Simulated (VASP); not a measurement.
# ZrSeS in VASP: a series of runs

The runs below take ZrSeS through single point, with PBE+D3(BJ).

All numbers are computed with VASP 6.6.1; they aren't measurements. Logs are shortened: lines on timing, memory, paths and dates and some standing lists are left out, and cuts for length are marked.

## Step 1: The structure

The cell holds a slab with vacuum, 3 atoms: a = 3.702 Å, b = 3.702 Å, c = 32.000 Å, α = 90.00°, β = 90.00°, γ = 120.00°.

The cell was built by a generator and needn't be a form met in nature.

## Step 2: Single point, PBE+D3(BJ) (the upper layer alone in the bilayer's cell)

File INCAR:

```
SYSTEM = ZrSeS
PREC     = Accurate       ! precision mode
ENCUT    = 520            ! plane-wave cutoff, eV
EDIFF    = 1E-7           ! SCF threshold, eV
ISMEAR   = 0              ! smearing method
SIGMA    = 0.05           ! smearing width, eV
LREAL    = .FALSE.        ! projectors in reciprocal space
LASPH    = .TRUE.         ! aspherical terms in the spheres
NELM     = 100            ! most SCF steps
ALGO     = Normal         ! electronic algorithm
ISIF     = 2              ! what is computed and relaxed
LWAVE    = .FALSE.        ! write WAVECAR
LCHARG   = .FALSE.        ! write CHGCAR
LDIPOL   = .TRUE.       
IDIPOL   = 3            
DIPOL    = 0.5 0.5 0.523
GGA      = PE             ! functional
IVDW     = 12             ! dispersion correction
NBANDS   = 19             ! bands
```

File KPOINTS:

```
Automatic mesh
0
G
  9 9 1
  0 0 0
```

File POSCAR:

```
ZrSeS
1.0
    3.7015346297      0.0000000000      0.0000000000
   -1.8507673148      3.2056230224      0.0000000000
    0.0000000000      0.0000000000     23.5961113488
Zr S Se
1 1 1
Direct
    0.0000000000      0.0000000000      0.5191020249
    0.3333333333      0.6666666667      0.4597391288
    0.6666666667      0.3333333333      0.5889153150
```

Potentials or basis: VASP PAW PBE potentials, release 64 (Zr_sv, S, Se).

Started as:

```
$ cat potpaw_PBE.64/Zr_sv/POTCAR potpaw_PBE.64/S/POTCAR potpaw_PBE.64/Se/POTCAR > POTCAR
$ mpirun -np 1 vasp_std > vasp.out
```

OUTCAR:

```text
SYSTEM = ZrSeS
   PREC = Accurate
   ENCUT = 520
   EDIFF = 1E-7
   ISMEAR = 0
   LREAL = .FALSE.
   LASPH = .TRUE.
   NELM = 100
   ISIF = 2
   GGA = PE
   IVDW = 12
 IVDW          = 12

 ion  position               nearest neighbor table
   1  0.000  0.000  0.519-   2 2.56   2 2.56   2 2.56   3 2.70   3 2.70   3 2.70
   2  0.333  0.667  0.460-   1 2.56   1 2.56   1 2.56
   3  0.667  0.333  0.589-   1 2.70   1 2.70   1 2.70

  LATTYP: Found a hexagonal cell.
 ALAT       =     3.7015346297
 C/A-ratio  =     6.3746833974

  Lattice vectors:

 A1 = (   3.7015346297,   0.0000000000,   0.0000000000)
 A2 = (  -1.8507673148,   3.2056230224,   0.0000000000)
 A3 = (   0.0000000000,   0.0000000000,  23.5961113488)

Analysis of symmetry for initial positions (statically):
=====================================================================
 Subroutine PRICEL returns:
 Original cell was already a primitive cell.

 Routine SETGRP: Setting up the symmetry group for a
 hexagonal supercell.

 Subroutine GETGRP returns: Found  6 space group operations
 (whereof  6 operations were pure point group operations)
 out of a pool of 24 trial point group operations.

The static configuration has the point symmetry C_3v.

Analysis of symmetry for dynamics (positions and initial velocities):
=====================================================================
 Subroutine PRICEL returns:
 Original cell was already a primitive cell.

 Routine SETGRP: Setting up the symmetry group for a
 hexagonal supercell.

 Subroutine GETGRP returns: Found  6 space group operations
 (whereof  6 operations were pure point group operations)
 out of a pool of 24 trial point group operations.

The dynamic configuration has the point symmetry C_3v.

 Subroutine INISYM returns: Found  6 space group operations
 (whereof  6 operations are pure point group operations),
 and found     1 'primitive' translations

----------------------------------------------------------------------------------------

                                     Primitive cell

  volume of cell :     279.9850

  direct lattice vectors                    reciprocal lattice vectors
     3.701534630  0.000000000  0.000000000     0.270158218  0.155975920  0.000000000
    -1.850767315  3.205623022  0.000000000     0.000000000  0.311951840  0.000000000
     0.000000000  0.000000000 23.596111349     0.000000000  0.000000000  0.042379864

  length of vectors
     3.701534630  3.701534630 23.596111349     0.311951840  0.311951840  0.042379864

  position of ions in fractional coordinates (direct lattice)
     0.000000000  0.000000000  0.519102025
[... 77 lines left out ...]
   PSTRESS=    0.0 pullay stress
   NELECT =      24.0000    total number of electrons
   NUPDOWN=      -1.0000    fix difference up-down
   EMIN   =  10.00;   EMAX   =-10.00  energy-range for DOS
   EFERMI =   0.00;   METHOD = LEGACY
   ISMEAR =     0;   SIGMA  =   0.05  broadening in eV -4-tet -1-fermi 0-gaus
   EFERMI_NEDOS =   21; number of points for ismear=-14 and -15
   IALGO  =     38    algorithm
   IMIX   =      4    mixing-type and parameters
     AMIX     =   0.40;   BMIX     =  1.00
     AMIX_MAG =   1.60;   BMIX_MAG =  1.00
  volume/ion in A,a.u.               =      93.33       629.81
  Fermi-wavevector in a.u.,A,eV,Ry     =   0.721828  1.364057  7.089119  0.521036
  Thomas-Fermi vector in A             =   1.811635
   LORBIT       =      0    0 simple, 1 ext, 2 COOP (PROOUT), +10 PAW based schemes
   GGA     = PE    functional components
   LHFCALC =     F    Hartree Fock is set to
   AEXX    =    0.0000 exact exchange contribution
   IVDW    =    12    specifies the selected vdW correction
   LEPSILON=     F    determine dielectric tensor
   LRPA    =     F    only Hartree local field effects (RPA)
 non-spin polarized calculation
 Gauss-broadening in eV      SIGMA  =   0.05
  energy-cutoff  :      520.00
  volume of cell :      279.98
 maximum number of plane-waves:      7570
 NGX is ok and might be reduce to    28
   NGX = 13   NGY = 13   NGZ = 87

 dipolmoment           0.000000      0.000000     -0.001110 electrons x Angstroem

 number of electron      23.9999998 magnetization

 dipolmoment           0.000000      0.000000      0.002640 electrons x Angstroem

 Free energy of the ion-electron system (eV)
  ---------------------------------------------------
  ext. energy  EPLUGINS =         0.00000000
  ---------------------------------------------------
  free energy    TOTEN  =       -20.51033861 eV

  energy without entropy =      -20.51033861  energy(sigma->0) =      -20.51033861

 E-fermi :  -2.8201     XC(G=0):  -2.8756

 val. band max:       -3.1091468537   @ k =   0.0000   0.0000   0.0000
 cond. band min:      -2.4641853022   @ k =   0.4444   0.0000   0.0000
 fundamental gap:      0.6449615515
 Fermi energy:        -2.8200812138

 k-point     1 :       0.0000    0.0000    0.0000
  band No.  band energies     occupation
      1     -52.4018      2.00000
      2     -30.4585      2.00000
      3     -30.3253      2.00000
      4     -30.3253      2.00000
      5     -16.0112      2.00000
      6     -15.0041      2.00000
[... 241 lines left out ...]
      6     -14.7724      2.00000
[... 11 lines left out ...]
     18       4.6065      0.00000
     19       5.0205      0.00000

------------------------ aborting loop because EDIFF is reached ----------------------------------------

 vacuum level on the upper side and lower side of the slab       (xc-potential included)        -0.082        -0.122

 Edisp (eV)   -0.77839

 E8    (eV) :    -0.3637

  FORCE on cell =-STRESS in cart. coord.  units (eV):
  Direction    XX          YY          ZZ          XY          YZ          ZX
  --------------------------------------------------------------------------------------
  -------------------------------------------------------------------------------------
  Total       0.01036     0.01036     0.01955     0.00000     0.00000     0.00000
  in kB       0.05927     0.05927     0.11185     0.00000     0.00000     0.00000
  external pressure =        0.08 kB  Pullay stress =        0.00 kB

 VOLUME and BASIS-vectors are now :
 -----------------------------------------------------------------------------
  energy-cutoff  :      520.00
  volume of cell :      279.98
      direct lattice vectors                 reciprocal lattice vectors
     3.701534630  0.000000000  0.000000000     0.270158218  0.155975920  0.000000000
    -1.850767315  3.205623022  0.000000000     0.000000000  0.311951840  0.000000000
     0.000000000  0.000000000 23.596111349     0.000000000  0.000000000  0.042379864

 POSITION                                       TOTAL-FORCE (eV/Angst)
 -----------------------------------------------------------------------------------
      0.00000      0.00000     12.24879         0.000000     -0.000000     -0.008517
     -0.00000      2.13708     10.84806        -0.000000     -0.000000     -0.008658
      1.85077      1.06854     13.89611         0.000000      0.000000      0.017175
 -----------------------------------------------------------------------------------
    total drift:                                0.000000      0.000000      0.000092

  FREE ENERGIE OF THE ION-ELECTRON SYSTEM (eV)
  ---------------------------------------------------
  free  energy   TOTEN  =       -21.2887280029 eV

  energy  without entropy=      -21.2887280029  energy(sigma->0) =      -21.28872800

 vacuum level on the upper side and lower side of the slab         2.601         2.560
```

stdout:

```text
POSCAR found type information on POSCAR ZrS Se
 POSCAR found :  3 types and       3 ions
 scaLAPACK will be used
 LDA part: xc-table for (Slater+PW92), standard interpolation
 POSCAR, INCAR and KPOINTS ok, starting setup
 FFT: planning ... GRIDC
 FFT: planning ... GRID_SOFT
 FFT: planning ... GRID
 WAVECAR not read
 entering main loop
```

It took 1.7 min on 1 thread of Intel Xeon Platinum 8488C (Sapphire Rapids), shared host; peak memory 0.42 GiB.

What came out:

```
Free energy                : -21.2887 eV
Largest force              : 0.017 eV/Å
Band gap on the k mesh     : 0.64 eV, indirect (least direct gap 1.24 eV)
Dispersion energy per atom : -0.259 eV
```

Forces on the atoms (eV/Å):
```
Zr   0.000  0.000 -0.009
S    0.000  0.000 -0.009
Se   0.000  0.000  0.017
```

## Step 3: Single point, PBE+D3(BJ)

File INCAR:

```
SYSTEM = ZrSeS
PREC = Accurate
ENCUT = 520
EDIFF = 1E-6
ISMEAR = 0
SIGMA = 0.02
LREAL = .False.
LASPH = .True.
NELM = 100
ALGO = Fast
ISIF = 2
LWAVE = .False.
LCHARG = .True.
LDIPOL = .True.
IDIPOL = 3
DIPOL = 0.5 0.5 0.500
GGA = PE
IVDW = 12
LELF = .True.
LVHAR = .True.
LVACPOTAV = .True.
NBANDS = 19
```

File KPOINTS:

```
Automatic mesh
0
Gamma
  9 9 1
  0 0 0
```

File POSCAR:

```
ZrSeS
1.0
    3.7015346297      0.0000000000      0.0000000000
   -1.8507673148      3.2056230224      0.0000000000
    0.0000000000      0.0000000000     32.0000000000
Zr S Se
1 1 1
Direct
    0.0000000000      0.0000000000      0.5025686319
    0.3333333333      0.6666666667      0.5463415540
    0.6666666667      0.3333333333      0.4510898141
```

Potentials or basis: VASP PAW PBE potentials, release 64 (Zr_sv, S, Se).

Started as:

```
$ cat potpaw_PBE.64/Zr_sv/POTCAR potpaw_PBE.64/S/POTCAR potpaw_PBE.64/Se/POTCAR > POTCAR
$ mpirun -np 1 vasp_std > vasp.out
```

Wall time 2.9 min (1 thread of Intel Xeon Platinum 8259CL at 2.50GHz (Skylake/Cascade Lake), shared host); peak memory 0.51 GiB.

The run converged. Its results:

```yaml
Free_energy: -21.2884 eV
Largest_force: 0.017 eV/Å
Band_gap_on_the_k_mesh: 0.64 eV, indirect (least direct gap 1.24 eV)
Dispersion_energy_per_atom: -0.259 eV
Ionisation_potential_of_the_upper_face: 5.76 eV
```

Forces in eV/Å, atoms in the order of the input:
```
Zr   0.000  0.000  0.008
S    0.000  0.000  0.009
Se   0.000  0.000 -0.017
```

Levels at points of the mesh, in eV from the valence-band top:
```tsv
k point	band 9	band 10	band 11	band 12	band 13	band 14	band 15	band 16
(0.00, 0.00, 0.00)	-2.86	-1.23	0.00	0.00	1.24	1.24	1.98	4.72
```
